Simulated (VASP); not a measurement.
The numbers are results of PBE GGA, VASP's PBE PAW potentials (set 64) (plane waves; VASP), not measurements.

VASP input:

### POSCAR
```
CsH
1.0
  0.0000000000   3.2078216527   3.2078216527
  3.2078216527   0.0000000000   3.2078216527
  3.2078216527   3.2078216527   0.0000000000
Cs H
1 1
Cart
  0.0000000000   0.0000000000   0.0000000000
  3.2078216527   3.2078216527   3.2078216527
```

### KPOINTS
```
k-points along high-symmetry lines
15
Line-mode
Reciprocal
  0.000000   0.000000   0.000000 ! GAMMA
  0.500000   0.000000   0.500000 ! X

  0.500000   0.000000   0.500000 ! X
  0.625000   0.250000   0.625000 ! U

  0.375000   0.375000   0.750000 ! K
  0.000000   0.000000   0.000000 ! GAMMA

  0.000000   0.000000   0.000000 ! GAMMA
  0.500000   0.500000   0.500000 ! L

  0.500000   0.500000   0.500000 ! L
  0.500000   0.250000   0.750000 ! W

  0.500000   0.250000   0.750000 ! W
  0.500000   0.000000   0.500000 ! X
```

### INCAR
```
! general
SYSTEM  = CsH
PREC    = Accurate
ENCUT   = 400   ! plane-wave cut-off (eV)
LREAL   = .False.   ! projection in real space or not
LASPH   = .True.
ICHARG  = 11

! electronic loop
EDIFF   = 1E-6
NELM    = 100   ! most electronic steps
ALGO    = Normal
LMAXMIX = 4

! smearing
ISMEAR  = 0   ! Gaussian
SIGMA   = 0.05   ! width (eV)

! functional
GGA     = PE   ! PBE

! output
LWAVE   = .False.
LCHARG  = .False.
```

POTCAR, in this order: Cs_sv H (PBE.64 set). Program: vasp_std. Read from the step before: CHGCAR.

The run wrote:

### OUTCAR
```
 ion  position               nearest neighbor table
   1  0.000  0.000  0.000-
   2  0.500  0.500  0.500-
  LATTYP: Found a face centered cubic cell.
 ALAT       =     6.4156433054
 Subroutine PRICEL returns:
 Original cell was already a primitive cell.
 Subroutine GETGRP returns: Found 48 space group operations
The static configuration has the point symmetry O_h .
The dynamic configuration has the point symmetry O_h .
 Subroutine INISYM returns: Found 48 space group operations
   k-points           NKPTS =     90   k-points in BZ     NKDIM =     90   number of bands    NBANDS=      9
   number of dos      NEDOS =    301   number of ions     NIONS =      2
   total plane-waves  NPLWV =  27000
   dimension x,y,z NGX =    30 NGY =   30 NGZ =   30
   dimension x,y,z NGXF=    60 NGYF=   60 NGZF=   60
   ions per type =               1   1
   PREC   = accura    normal or accurate (medium, high low for compatibility)
   ISTART =      0    job   : 0-new  1-cont  2-samecut
   ICHARG =     11    charge: 1-file 2-atom 10-const
   ISPIN  =      1    spin polarized calculation?
   LNONCOLLINEAR =      F non collinear calculations
   LSORBIT =      F    spin-orbit coupling
   INIWAV =      1    electr: 0-lowe 1-rand  2-diag
   ENCUT  =  400.0 eV  29.40 Ry    5.42 a.u.   7.40  7.40  7.40*2*pi/ulx,y,z
   NELM   =    100;   NELMIN=  2; NELMDL= -5     # of ELM steps
   EDIFF  = 0.1E-05   stopping-criterion for ELM
   LREAL  =      F    real-space projection
   NLSPLINE    = F    spline interpolate recip. space projectors
   LMAXMIX     =    4 max onsite mixed and CHGCAR
   VOSKOWN=      0    Vosko Wilk Nusair interpolation
   EDIFFG = 0.1E-04   stopping-criterion for IOM
   NSW    =      0    number of steps for IOM
   NBLOCK =      1;   KBLOCK =      1    inner block; outer block
   IBRION =     -1    ionic relax: 0-MD 1-quasi-New 2-CG
   NFREE  =      0    steps in history (QN), initial steepest desc. (CG)
   ISIF   =      2    stress and relaxation
   ISYM   =      2    0-nonsym 1-usesym 2-fastsym
   TEIN   =    0.0    initial temperature
   TEBEG  =    0.0;   TEEND  =   0.0 temperature during run
   SMASS  =  -3.00    Nose mass-parameter (am)
   PSTRESS=    0.0 pullay stress
   NELECT =      10.0000    total number of electrons
   EFERMI =   0.00;   METHOD = LEGACY
   ISMEAR =     0;   SIGMA  =   0.05  broadening in eV -4-tet -1-fermi 0-gaus
   IALGO  =     38    algorithm
   LDIAG  =      T    sub-space diagonalisation (order eigenvalues)
   IMIX   =      4    mixing-type and parameters
     AMIX     =   0.40;   BMIX     =  1.00
     AMIX_MAG =   1.60;   BMIX_MAG =  1.00
     AMIN     =   0.10
   GGA     = PE    functional components
   VOSKOWN =     0    Vosko Wilk Nusair interpolation
   LHFCALC =     F    Hartree Fock is set to
   LHFONE  =     F    Hartree Fock one center treatment
   AEXX    =    0.0000 exact exchange contribution
   IVDW    =     0    specifies the selected vdW correction
   LEPSILON=     F    determine dielectric tensor
   LRPA    =     F    only Hartree local field effects (RPA)
  energy-cutoff  :      400.00
  volume of cell :       66.02
      direct lattice vectors                 reciprocal lattice vectors
     0.000000000  3.207821653  3.207821653    -0.155869015  0.155869015  0.155869015
     3.207821653  0.000000000  3.207821653     0.155869015 -0.155869015  0.155869015
     3.207821653  3.207821653  0.000000000     0.155869015  0.155869015 -0.155869015
 k-point     1 :   0.0000 0.0000 0.0000  plane waves:    1243
 k-point     2 :   0.0357 0.0000 0.0357  plane waves:    1243
 k-point     3 :   0.0714 0.0000 0.0714  plane waves:    1227
 k-point     4 :   0.1071 0.0000 0.1071  plane waves:    1219
 k-point     5 :   0.1429 0.0000 0.1429  plane waves:    1207
 k-point     6 :   0.1786 0.0000 0.1786  plane waves:    1203
 k-point     7 :   0.2143 0.0000 0.2143  plane waves:    1207
 k-point     8 :   0.2500 0.0000 0.2500  plane waves:    1198
 k-point     9 :   0.2857 0.0000 0.2857  plane waves:    1198
 k-point    10 :   0.3214 0.0000 0.3214  plane waves:    1218
...
```

File OSZICAR:
```
       N       E                     dE             d eps       ncg     rms          rms(c)
DAV:   1     0.440425005930E+02    0.44043E+02   -0.37263E+03  1620   0.750E+02
DAV:   2    -0.203845269199E+01   -0.46081E+02   -0.44575E+02  2061   0.126E+02
DAV:   3    -0.484191005692E+01   -0.28035E+01   -0.28023E+01  1835   0.370E+01
DAV:   4    -0.486355221540E+01   -0.21642E-01   -0.21640E-01  2656   0.373E+00
DAV:   5    -0.486357626766E+01   -0.24052E-04   -0.24052E-04  2247   0.903E-02
DAV:   6    -0.486357631132E+01   -0.43660E-07   -0.43654E-07  2481   0.325E-03
   1 F= -.48635763E+01 E0= -.48635763E+01  d E =-.145796E-17
```

**OUTCAR**
```
 val. band max:        0.0238054871   @ k =   0.5000   0.5000   0.5000

 cond. band min:       2.3568673530   @ k =   0.5000   0.5000   0.5000



 k-point     1 :       0.0000    0.0000    0.0000
  band No.  band energies     occupation
      1     -21.4040      2.00000
      2      -7.8866      2.00000
      3      -7.8866      2.00000
      4      -7.8866      2.00000
      5      -1.6403      2.00000
      6       5.2491      0.00000
      7       5.2491      0.00000
      8       5.2491      0.00000
      9       5.8389      0.00000

 k-point     2 :       0.0357    0.0000    0.0357
  band No.  band energies     occupation
      1     -21.4028      2.00000
      2      -7.8982      2.00000
      3      -7.8899      2.00000
      4      -7.8899      2.00000
      5      -1.6144      2.00000
      6       5.2005      0.00000
      7       5.2659      0.00000
      8       5.2661      0.00000
      9       5.7944      0.00000

 k-point     3 :       0.0714    0.0000    0.0714
  band No.  band energies     occupation
      1     -21.3993      2.00000
      2      -7.9317      2.00000
      3      -7.8997      2.00000
      4      -7.8997      2.00000
      5      -1.5395      2.00000
      6       5.0670      0.00000
      7       5.3164      0.00000
      8       5.3164      0.00000
      9       5.6320      0.00000

 k-point     4 :       0.1071    0.0000    0.1071
  band No.  band energies     occupation
      1     -21.3937      2.00000
      2      -7.9838      2.00000
      3      -7.9154      2.00000
      4      -7.9154      2.00000
      5      -1.4255      2.00000
      6       4.8758      0.00000
      7       5.3444      0.00000
      8       5.4008      0.00000
      9       5.4009      0.00000

 k-point     5 :       0.1429    0.0000    0.1429
  band No.  band energies     occupation
      1     -21.3863      2.00000
      2      -8.0494      2.00000
      3      -7.9362      2.00000
      4      -7.9362      2.00000
...
```

The density is held fixed in this step, so its total energy and stress have no physical meaning. Unless said otherwise, spin-orbit coupling is left out, though it shifts the bands of the heavy elements here.

The structure comes from a computed database's CsH entry (Fm-3m); how it stands against other phases isn't given here. It was relaxed first.
